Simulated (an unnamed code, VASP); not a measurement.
# Si26C27 (V_Si): VASP beside the unnamed code, part 2 of 2

Aim: how closely do two programs agree when they are given the same cell, functional and k mesh? Of the first pair: The structure shown is the start of the unnamed-code relaxation below; VASP solves that cell, so the two are compared at the walk's first step.

VASP 6.6.1 and the unnamed code.

So far. Step 3 (VASP: single point, r2SCAN, start cell, pair 1): The run ends at a pressure of -16.34 GPa, with forces up to 3.3 eV/Å.

### Step 4. Differences

Known differences besides the potentials themselves: VASP starts from the moments at which the unnamed code ended; VASP keeps PBE cores, the unnamed code makes them for the functional; fixed occupations in the unnamed code, narrow Gaussian smearing in VASP; the cutoff is 500 eV in the unnamed code and 580 eV in VASP (PREC = Accurate, projectors in real space). Total energies have different zeros and are not compared.

Forces on 7 of the 53 atoms, those with the largest forces and the largest differences (eV/Å; atoms numbered as in POSCAR):

| atom | unnamed code x, y, z | VASP x, y, z |
| --- | --- | --- |
| Si3 | -0.436, 1.365, 1.535 | -0.433, 1.356, 1.540 |
| Si26 | -1.566, -0.421, -1.285 | -1.574, -0.419, -1.281 |
| C31 | -0.976, -1.518, 1.026 | -0.972, -1.518, 1.022 |
| C35 | 1.688, -1.686, -0.890 | 1.706, -1.702, -0.907 |
| C41 | -1.571, 2.280, -1.713 | -1.588, 2.294, -1.728 |
| C43 | -2.162, -1.339, 0.338 | -2.176, -1.356, 0.357 |
| C44 | 2.064, 1.026, 2.035 | 2.080, 1.037, 2.058 |

The forces differ by 5.6 meV/Å r.m.s., which is 0.7 % of the r.m.s. force of 0.847 eV/Å (both taken over all components). Moments aren't recorded for both runs of this pair, so they may hold unlike magnetic states.

### Step 5. The unnamed code: relaxation, r2SCAN

This run makes the geometry at which the two programs are then compared.

The structure compared here is the end of the unnamed-code relaxation.

This is the run of step 2 again, met here at its other cell.

### Step 6. VASP: single point, r2SCAN, relaxed atoms in a fixed cell, pair 2

The same cell, functional and mesh now go to VASP, with its own data sets.

INCAR reads:

```
SYSTEM = Si26C27
PREC = Accurate
ENCUT = 580
EDIFF = 1E-06
NELM = 200
ISMEAR = 0
SIGMA = 0.01
LREAL = Auto
ALGO = Normal
METAGGA = R2SCAN
LASPH = .TRUE.
NBANDS = 144
ISPIN = 2
MAGMOM = -0 -0 -0.01 -0 -0 -0 -0 -0 -0 -0 -0.01 -0.01 0.01 -0 0.01 -0 -0 -0 -0 -0 -0 -0 0.01 -0 -0 -0 0 0 0 0 0 0 0 0 0.43 0.01 0 0.01 0 0 -0.34 0.06 0.43 0.43 0 0 0.01 -0 0 0 0.06 0 0.06
LORBIT = 11
LWAVE = .FALSE.
LCHARG = .FALSE.
ISIF = 2
ISYM = 0
NUPDOWN = 2
GGA_COMPAT = .FALSE.
LMIXTAU = .TRUE.
KPAR = 4
```

POSCAR reads:

```
Si26C27
1.0
    0.0000000000      6.7309353900      6.7309353900
    6.7309353900      0.0000000000      6.7309353900
    6.7309353900      6.7309353900      0.0000000000
Si C
26 27
Direct
    0.0001789613      0.0001974279      0.9982484671
    0.0001995683      0.0001931312      0.3318321355
    0.0001731712      0.0017748256      0.6642631769
    0.0001806163      0.3337541434      0.9982648048
    0.0001150915      0.3337815132      0.3317476587
    0.0000891337      0.3338142431      0.6648071750
    0.9992276440      0.6667650432      0.9999639398
    0.0000556355      0.6670609484      0.3316882027
    0.9992100756      0.6667874596      0.6645468385
    0.3333590748      0.9999462743      0.9985862799
    0.3326306097      0.0017748256      0.3318057384
    0.3325643747      0.0016973170      0.6641969419
    0.3324065438      0.3335073156      0.0005153148
    0.3331746078      0.3338142431      0.3317217010
    0.3323527377      0.3335891552      0.6639853049
    0.3329466097      0.6668470570      0.9998884295
    0.3329142712      0.6667874596      0.3308426428
    0.6669343167      0.9999538156      0.9985668839
    0.6666158999      0.0001974279      0.3318115285
    0.6669537127      0.9999462743      0.6649916421
    0.6666286792      0.3337569771      0.9982612464
    0.6666322376      0.3337541434      0.3318131835
    0.6688827475      0.3335073156      0.6640391110
    0.6666711847      0.6672077364      0.9983037519
    0.6683313726      0.6667650432      0.3308602112
    0.6682558622      0.6668470570      0.6645791769
    0.0834397394      0.0837020596      0.0816913655
    0.0834019809      0.0839425808      0.4150345481
    0.0833535027      0.0839894121      0.7481461962
    0.0833784636      0.4171302722      0.0818370677
    0.0833675316      0.4171425870      0.4150000989
    0.0833563447      0.4171481695      0.7481797012
    0.0834514437      0.7502561126      0.0817899581
    0.0834450272      0.7502538161      0.4150775945
    0.0490706159      0.7618364055      0.7598280449
    0.4168390958      0.0833855461      0.0817962407
    0.4165136290      0.0839894121      0.4149860699
    0.4168581063      0.0833417376      0.7484906736
    0.4165451438      0.4171647871      0.0818219034
    0.4165471340      0.4171481695      0.4149889120
    0.4282467003      0.3824527256      0.7598792676
    0.4164806952      0.7501342519      0.0819892280
    0.4281954777      0.7618364055      0.3807031831
    0.4281597188      0.7618845553      0.7597922860
    0.7500492718      0.0837035777      0.0816818390
    0.7500587983      0.0837020596      0.4150723067
    0.7501636734      0.0833855461      0.7484716631
    0.7500530423      0.4171025175      0.0816856096
    0.7502045005      0.4171302722      0.4150110308
    0.7501893362      0.4171647871      0.7481777110
    0.7503478874      0.7501026539      0.0819804547
    0.7501573908      0.7502561126      0.4150840109
    0.7503566608      0.7501342519      0.7481132624
```

KPOINTS reads:

```
Points of the shifted mesh
8
Reciprocal
 0.2500000000  0.2500000000  0.2500000000 1
 0.2500000000  0.2500000000  0.7500000000 1
 0.2500000000  0.7500000000  0.2500000000 1
 0.2500000000  0.7500000000  0.7500000000 1
 0.7500000000  0.2500000000  0.2500000000 1
 0.7500000000  0.2500000000  0.7500000000 1
 0.7500000000  0.7500000000  0.2500000000 1
 0.7500000000  0.7500000000  0.7500000000 1
```

PAW data sets: Si and C (PBE family, release 64).

Started as:

```console
$ mpirun -np 8 vasp_std
```

Numbers of over 12 decimals in the logs are rounded to 6 here.

Output:

```text
[banner, memory and clock lines left out]
running    8 mpi-ranks, on    1 nodes
[...]
[... a notice as in an earlier step ...]

 [... a notice as in an earlier step ...]

 LDA part: xc-table for (None), standard interpolation
 POSCAR, INCAR and KPOINTS ok, starting setup
[...]
entering main loop
       N       E                     dE             d eps       ncg     rms          rms(c)
DAV:   1     0.582526947181E+03    0.58253E+03   -0.10429E+05  4608   0.148E+03
DAV:   2    -0.492542722362E+03   -0.10751E+04   -0.10181E+04  5632   0.247E+02
DAV:   3    -0.574166380604E+03   -0.81624E+02   -0.80250E+02  5544   0.627E+01
DAV:   4    -0.576418105725E+03   -0.22517E+01   -0.22406E+01  5704   0.112E+01
[...]
DAV:  18    -0.503135055681E+03    0.26294E-05   -0.84246E-06  5040   0.103E-02    0.858E-03
DAV:  19    -0.503135057363E+03   -0.16823E-05   -0.17451E-06  3208   0.429E-03    0.356E-03
DAV:  20    -0.503135057527E+03   -0.16449E-06   -0.68881E-07  2816   0.228E-03
   1 F= -.50313506E+03 E0= -.50313506E+03  d E =-.151215E-12  mag=     2.0000
```

Hardware: 8 MPI ranks of Intel Xeon Platinum 8259CL at 2.50GHz (Skylake/Cascade Lake), shared host.

OUTCAR, selected parts (step 6):

```text
  FREE ENERGIE OF THE ION-ELECTRON SYSTEM (eV)
  ---------------------------------------------------
  free  energy   TOTEN  =      -503.1350575274 eV

  energy  without entropy=     -503.1350575274  energy(sigma->0) =     -503.13505753

 magnetization (x)
# of ion       s       p       d       tot
------------------------------------------
    1       -0.000  -0.000   0.000  -0.001
    2       -0.000  -0.000   0.000  -0.001
    3       -0.005  -0.013   0.000  -0.018
    4       -0.000  -0.000   0.000  -0.000
    5       -0.000  -0.000   0.000  -0.000
    6       -0.000  -0.000   0.000  -0.000
    7       -0.003  -0.008   0.000  -0.011
    8       -0.000  -0.000   0.000  -0.001
    9       -0.003  -0.008   0.000  -0.011
   10       -0.000  -0.001   0.000  -0.001
   11       -0.005  -0.013   0.000  -0.018
   12       -0.005  -0.013   0.000  -0.018
   13        0.004   0.012   0.000   0.016
[...]
--------------------------------------------------
tot          0.077   0.906   0.000   0.983

[... 1 part as in an earlier step ...]
```

The run ends at a pressure of -15.12 GPa, with forces up to 0.0095 eV/Å.

### Step 7. Side by side

What differs besides the data sets and the points named for the pairs above, as far as they apply: site moments are counted in spheres of each program's own size. Total energies have different zeros and are not compared.

Both answers:

| quantity | unnamed code | VASP | difference |
| --- | --- | --- | --- |
| total moment, fixed by the input (μB) | 2.00 | 2.00 | 0.00 |
| moment on C43 (μB) | 0.43 | 0.39 | +0.04 |
| moment on C35 (μB) | 0.43 | 0.39 | +0.04 |
| moment on C44 (μB) | 0.42 | 0.39 | +0.04 |
| moment on C41 (μB) | -0.34 | -0.31 | -0.03 |
| moment on C51 (μB) | 0.06 | 0.05 | +0.01 |
| moment on C53 (μB) | 0.06 | 0.05 | +0.01 |
| moment on C42 (μB) | 0.06 | 0.05 | +0.01 |

The largest component of a force difference here is 7 meV/Å.

### Step 8. Results

```
r.m.s. force difference (single point, r2SCAN, start cell, pair 1)                        : 0.66 % of the r.m.s. force
difference in moment on C43 (single point, r2SCAN, relaxed atoms in a fixed cell, pair 2) : 0.038 μB
```

What this shows: The r.m.s. force difference is 0.66 % of the r.m.s. force (single point, r2SCAN, start cell, pair 1), within the 3 % picked in this series as the mark of a large difference. Such differences can come from data sets, numerical settings and the points named under the comparisons, not from the functional's error against experiment.

[Lines on the potential files, build, host, timing and source positions are cut from VASP's logs without a mark.]

[Logs are printed without paths, hosts, clocks, repeated set-up lines and the standing remarks that a program may print on its own settings, such as how far it seeks lower states.]

[Hosts, paths, dates, database ids (printed as entryN), source tags and the programs' standing remarks are cut or masked in the printed files.]

[VASP runs that did not converge can be left out without a line of their own.]
